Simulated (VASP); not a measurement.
Calculation: PBE GGA with D3 dispersion (Becke-Johnson damping), VASP's PBE PAW potentials (set 64) (plane waves; VASP).

VASP ran on this input.

File KPOINTS:
```
Automatic mesh
0
gamma
11 11 1
0 0 0
```

### INCAR
```
SYSTEM = C on Ni
PREC = Normal
ENCUT = 450
EDIFF = 1E-6
NELM = 100
ALGO = Normal
LREAL = Auto
LASPH = .TRUE.
ISMEAR = 1
SIGMA = 0.1
GGA = PE
IVDW = 12
LMAXMIX = 4
ISPIN = 2
MAGMOM = 0.7 0.7 0.7 0.7 0.0 0.0
LORBIT = 11
LWAVE = .FALSE.
LCHARG = .FALSE.
NELMIN = 4
LDIPOL = .TRUE.
IDIPOL = 3
DIPOL = 0.5 0.5 0.5
SYMPREC = 1E-4
LVHAR = .TRUE.
```

### POSCAR
```
C on Ni
1
    2.4600000000     0.0000000000     0.0000000000
   -1.2300000000     2.1304220000     0.0000000000
    0.0000000000     0.0000000000    23.9968190000
Ni C
4 2
Direct
  0.0000000000   0.0000000000   0.3085514440
  0.6666670000   0.3333330000   0.3925167030
  0.3333330000   0.6666670000   0.4761243565
  0.0000000000   0.0000000000   0.5598070060
  0.6666670000   0.3333330000   0.6981140043
  0.3333330000   0.6666670000   0.6981054862
```

POTCAR, in this order: Ni C (PBE.64 set). Program: vasp_std. Read from the step before: WAVECAR.

The run wrote:

### OSZICAR
```
       N       E                     dE             d eps       ncg     rms          rms(c)
DAV:   1    -0.390606944512E+02   -0.39061E+02   -0.27935E-02  2436   0.321E+00    0.133E+00
DAV:   2    -0.400891559729E+02   -0.10285E+01   -0.50133E+00  2596   0.381E+01    0.170E+01
DAV:   3    -0.392717702729E+02    0.81739E+00   -0.58300E+00  2430   0.320E+01    0.881E+00
DAV:   4    -0.390541663899E+02    0.21760E+00   -0.76431E-01  2390   0.147E+01    0.133E+00
DAV:   5    -0.390600632264E+02   -0.58968E-02   -0.82622E-02  2592   0.468E+00    0.177E+00
DAV:   6    -0.390533073390E+02    0.67559E-02   -0.57383E-02  2317   0.341E+00    0.365E-01
DAV:   7    -0.390538037933E+02   -0.49645E-03   -0.41832E-03  2462   0.697E-01    0.470E-01
DAV:   8    -0.390540189433E+02   -0.21515E-03   -0.46736E-04  2225   0.231E-01    0.503E-01
DAV:   9    -0.390539048481E+02    0.11410E-03   -0.14976E-03  2765   0.590E-01    0.174E-01
DAV:  10    -0.390540379880E+02   -0.13314E-03   -0.12461E-03  3117   0.489E-01    0.130E-01
DAV:  11    -0.390540366640E+02    0.13239E-05   -0.12131E-04  2254   0.145E-01    0.710E-02
DAV:  12    -0.390540396927E+02   -0.30286E-05   -0.56572E-05  1798   0.849E-02    0.134E-02
DAV:  13    -0.390540458354E+02   -0.61428E-05   -0.11106E-05  1980   0.389E-02    0.129E-02
DAV:  14    -0.390540392565E+02    0.65789E-05   -0.60648E-06  1558   0.300E-02    0.977E-03
DAV:  15    -0.390540355849E+02    0.36716E-05   -0.97287E-07  1139   0.166E-02    0.635E-03
DAV:  16    -0.390540364673E+02   -0.88233E-06   -0.69881E-07  1058   0.945E-03
   1 F= -.40809675E+02 E0= -.40811498E+02  d E =0.546676E-02  mag=     2.5481
```

OUTCAR:
```
------------------------ aborting loop because EDIFF is reached ----------------------------------------
 Edisp (eV)   -1.75564
  FORCE on cell =-STRESS in cart. coord.  units (eV):
  Direction    XX          YY          ZZ          XY          YZ          ZX
  --------------------------------------------------------------------------------------
  Total      -1.02385    -1.02385    -0.24466     0.00000     0.00000     0.00000
  in kB     -13.04349   -13.04349    -3.11690     0.00000     0.00000     0.00000
  external pressure =       -9.73 kB  Pullay stress =        0.00 kB
  volume of cell :      125.76
      direct lattice vectors                 reciprocal lattice vectors
     2.460000000  0.000000000  0.000000000     0.406504065  0.234695286  0.000000000
    -1.230000000  2.130422000  0.000000000     0.000000000  0.469390571  0.000000000
     0.000000000  0.000000000 23.996819000     0.000000000  0.000000000  0.041672190
 POSITION                                       TOTAL-FORCE (eV/Angst)
 -----------------------------------------------------------------------------------
      0.00000      0.00000      7.40425         0.000000     -0.000000      0.027750
      1.23000      0.71014      9.41915         0.000000     -0.000000      0.001600
     -0.00000      1.42028     11.42547         0.000000     -0.000000     -0.029060
      0.00000      0.00000     13.43359         0.000000     -0.000000     -0.003171
      1.23000      0.71014     16.75252        -0.000000     -0.000000     -0.002055
     -0.00000      1.42028     16.75231         0.000000      0.000000      0.004936
 -----------------------------------------------------------------------------------
    total drift:                                0.000004      0.000006     -0.005127
  FREE ENERGIE OF THE ION-ELECTRON SYSTEM (eV)
  ---------------------------------------------------
  free  energy   TOTEN  =       -40.8096753427 eV

  energy  without entropy=      -40.8151421038  energy(sigma->0) =      -40.81149760

 total charge

# of ion       s       p       d       tot
------------------------------------------
    1        0.501   0.401   8.317   9.219
    2        0.506   0.522   8.332   9.360
    3        0.507   0.523   8.332   9.362
    4        0.503   0.403   8.325   9.231
    5        0.867   1.792   0.000   2.659
    6        0.867   1.792   0.000   2.659
--------------------------------------------------
tot          3.751   5.434  33.306  42.490

 magnetization (x)

# of ion       s       p       d       tot
------------------------------------------
    1       -0.005  -0.026   0.686   0.655
    2       -0.007  -0.029   0.690   0.654
    3       -0.008  -0.028   0.692   0.656
    4       -0.005  -0.026   0.671   0.640
    5       -0.000  -0.000   0.000  -0.000
    6       -0.000  -0.000   0.000  -0.000
--------------------------------------------------
tot         -0.025  -0.110   2.739   2.604
```
(Selected blocks of OUTCAR.)

File OUTCAR:
```
 val. band max:        1.5378878256   @ k =   0.4545   0.0000   0.0000

 cond. band min:       1.5552446199   @ k =   0.3636   0.2727   0.0000


 Fermi energy:         1.5545255916

 spin component 1

 k-point     1 :       0.0000    0.0000    0.0000
  band No.  band energies     occupation
      1     -18.0317      1.00000
      2      -7.2200      1.00000
      3      -6.2941      1.00000
      4      -5.7420      1.00000
      5      -4.1391      1.00000
      6      -3.4760      1.00000
      7      -1.4924      1.00000
      8      -1.4923      1.00000
      9      -1.0884      1.00000
     10      -1.0179      1.00000
     11      -0.9001      1.00000
     12      -0.9001      1.00000
     13      -0.8945      1.00000
     14      -0.8945      1.00000
     15      -0.6681      1.00000
     16      -0.6574      1.00000
     17      -0.6574      1.00000
     18      -0.6193      1.00000
     19      -0.6193      1.00000
     20       0.2289      1.00000
     21       0.2289      1.00000
     22       0.3942      1.00000
     23       0.3942      1.00000
     24       0.7946      1.00000
     25       0.7946      1.00000
     26       0.9162      1.00000
     27       0.9394      1.00000
     28       0.9394      1.00000
     29       1.8352     -0.00026

 k-point     2 :       0.0909    0.0000    0.0000
  band No.  band energies     occupation
      1     -17.8357      1.00000
      2      -6.9316      1.00000
      3      -6.0512      1.00000
      4      -5.4759      1.00000
      5      -3.8884      1.00000
      6      -3.2689      1.00000
      7      -2.2620      1.00000
      8      -1.8931      1.00000
      9      -1.2288      1.00000
     10      -1.1851      1.00000
     11      -1.0005      1.00000
     12      -0.8271      1.00000
     13      -0.8162      1.00000
     14      -0.7718      1.00000
     15      -0.7711      1.00000
     16      -0.7373      1.00000
     17      -0.6049      1.00000
...
```

At this cut-off the stress carries a Pulay error, which pulls relaxed volumes low.

The cell is a stack of two materials on one in-plane lattice.
